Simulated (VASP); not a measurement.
Method: optB88-vdW, VASP's PBE PAW potentials (set 64) (plane waves; VASP).

VASP input:

### INCAR
```
PARAM2=0.22
SYSTEM=InSb
LREAL=F
PREC=Accurate
SIGMA=0.1   ! width (eV)
LASPH=T
ISIF=2   ! forces and stress, cell fixed
LCHARG=F
NELM=100
LWAVE=F
ENCUT=520
LMAXMIX=4
ALGO=Normal
LUSE_VDW=T
GGA=BO
EDIFF=1E-7   ! SCF stop (eV)
AGGAC=0.0
PARAM1=0.1833333333
ISMEAR=1
```

### POSCAR
```
InSb
1
    0.0000000000     3.3401691138     3.3401691138
    3.3401691138     0.0000000000     3.3401691138
    3.3401691138     3.3401691138     0.0000000000
In Sb
1 1
Direct
  1.0000000000   1.0000000000   1.0000000000
  0.2500000000   0.2500000000   0.2500000000
```

File KPOINTS:
```
Regular mesh
0
Gamma
 10 10 10
```

POTCAR, in this order: In_d Sb (PBE.64 set). Program: vasp_std.

The run wrote:

### OSZICAR
```
       N       E                     dE             d eps       ncg     rms          rms(c)
DAV:   1     0.115510376327E+03    0.11551E+03   -0.80109E+03  1222   0.135E+03
DAV:   2     0.606020134800E+01   -0.10945E+03   -0.10684E+03  1247   0.303E+02
DAV:   3    -0.157469603707E+01   -0.76349E+01   -0.75774E+01  1632   0.874E+01
DAV:   4    -0.178342444935E+01   -0.20873E+00   -0.20863E+00  1431   0.172E+01
DAV:   5    -0.179484741401E+01   -0.11423E-01   -0.11423E-01  1818   0.334E+00    0.307E+00
DAV:   6    -0.169538253159E+01    0.99465E-01   -0.18894E-01  1614   0.649E+00    0.178E+00
DAV:   7    -0.168156537610E+01    0.13817E-01   -0.67751E-02  1487   0.234E+00    0.578E-01
DAV:   8    -0.168144700168E+01    0.11837E-03   -0.64207E-03  1677   0.997E-01    0.224E-01
DAV:   9    -0.168166688234E+01   -0.21988E-03   -0.50511E-04  1287   0.268E-01    0.816E-02
DAV:  10    -0.168170027658E+01   -0.33394E-04   -0.31645E-05  1563   0.524E-02    0.293E-02
DAV:  11    -0.168171002763E+01   -0.97510E-05   -0.15465E-05  1242   0.492E-02    0.133E-02
DAV:  12    -0.168171033830E+01   -0.31067E-06   -0.40530E-07  1572   0.547E-03    0.506E-03
DAV:  13    -0.168171045753E+01   -0.11923E-06   -0.39788E-07  1252   0.707E-03    0.232E-03
DAV:  14    -0.168171042147E+01    0.36063E-07   -0.25105E-08   746   0.124E-03
   1 F= -.16817104E+01 E0= -.16817932E+01  d E =0.248482E-03
```

File OUTCAR:
```
------------------------ aborting loop because EDIFF is reached ----------------------------------------
  FORCE on cell =-STRESS in cart. coord.  units (eV):
  Direction    XX          YY          ZZ          XY          YZ          ZX
  --------------------------------------------------------------------------------------
  Total       -0.4776491     -0.4776491     -0.4776491      0.0000000      0.0000000     -0.0000000
  in kB      -10.2679595    -10.2679595    -10.2679595      0.0000000      0.0000000     -0.0000000
  external PRESSURE =     -10.2679595 kB  Pullay stress =       0.0000000 kB
  volume of cell :       74.53
      direct lattice vectors                 reciprocal lattice vectors
     0.000000000  3.340169114  3.340169114    -0.149693019  0.149693019  0.149693019
     3.340169114  0.000000000  3.340169114     0.149693019 -0.149693019  0.149693019
     3.340169114  3.340169114  0.000000000     0.149693019  0.149693019 -0.149693019
  FREE ENERGIE OF THE ION-ELECTRON SYSTEM (eV)
  ---------------------------------------------------
  free  energy   TOTEN  =        -1.6817104215 eV

  energy  without entropy=       -1.6819589035  energy(sigma->0) =       -1.68179325
```
(Selected blocks of OUTCAR.)

### OUTCAR
```
 val. band max:        3.9393417794   @ k =   0.1000   0.0000   0.0000

 cond. band min:       4.0576711200   @ k =   0.0000   0.0000   0.0000


 Fermi energy:         4.0426540995

 k-point     1 :       0.0000    0.0000    0.0000
  band No.  band energies     occupation
      1     -10.4253      2.00000
      2     -10.4253      2.00000
      3     -10.4253      2.00000
      4     -10.3616      2.00000
      5     -10.3616      2.00000
      6      -6.1608      2.00000
      7       3.1937      2.00000
      8       4.0577      0.74898
      9       4.0577      0.74898
     10       4.0577      0.74897
     11       6.9945      0.00000
     12       6.9945      0.00000
     13       6.9945      0.00000

 k-point     2 :       0.1000    0.0000    0.0000
  band No.  band energies     occupation
      1     -10.4284      2.00000
      2     -10.4239      2.00000
      3     -10.4239      2.00000
      4     -10.3617      2.00000
      5     -10.3617      2.00000
      6      -6.0821      2.00000
      7       2.3278      2.00000
      8       3.9393      2.05646
      9       3.9393      2.05646
     10       4.5563     -0.00000
     11       7.1443      0.00000
     12       7.1640      0.00000
     13       7.1640      0.00000

 k-point     3 :       0.2000    0.0000    0.0000
  band No.  band energies     occupation
      1     -10.4363      2.00000
      2     -10.4202      2.00000
      3     -10.4202      2.00000
      4     -10.3618      2.00000
      5     -10.3618      2.00000
      6      -5.8564      2.00000
      7       1.0975      2.00000
      8       3.6798      2.00000
      9       3.6798      2.00000
     10       4.7108     -0.00000
     11       7.5126      0.00000
     12       7.5126      0.00000
     13       7.8794      0.00000

 k-point     4 :       0.3000    0.0000    0.0000
  band No.  band energies     occupation
      1     -10.4461      2.00000
      2     -10.4161      2.00000
      3     -10.4161      2.00000
...
```

Unless said otherwise, spin-orbit coupling is left out, though it shifts the bands of the heavy elements here.

The compound is InSb in the zinc blende structure. This run gives it no gap: the threefold level at Γ is partly filled, and the s-like conduction state lies below it. The spacing between the printed "val. band max" and "cond. band min" comes from the k-mesh and isn't a band gap. This cell is one point of a volume scan, at 1.03 of the reference volume.
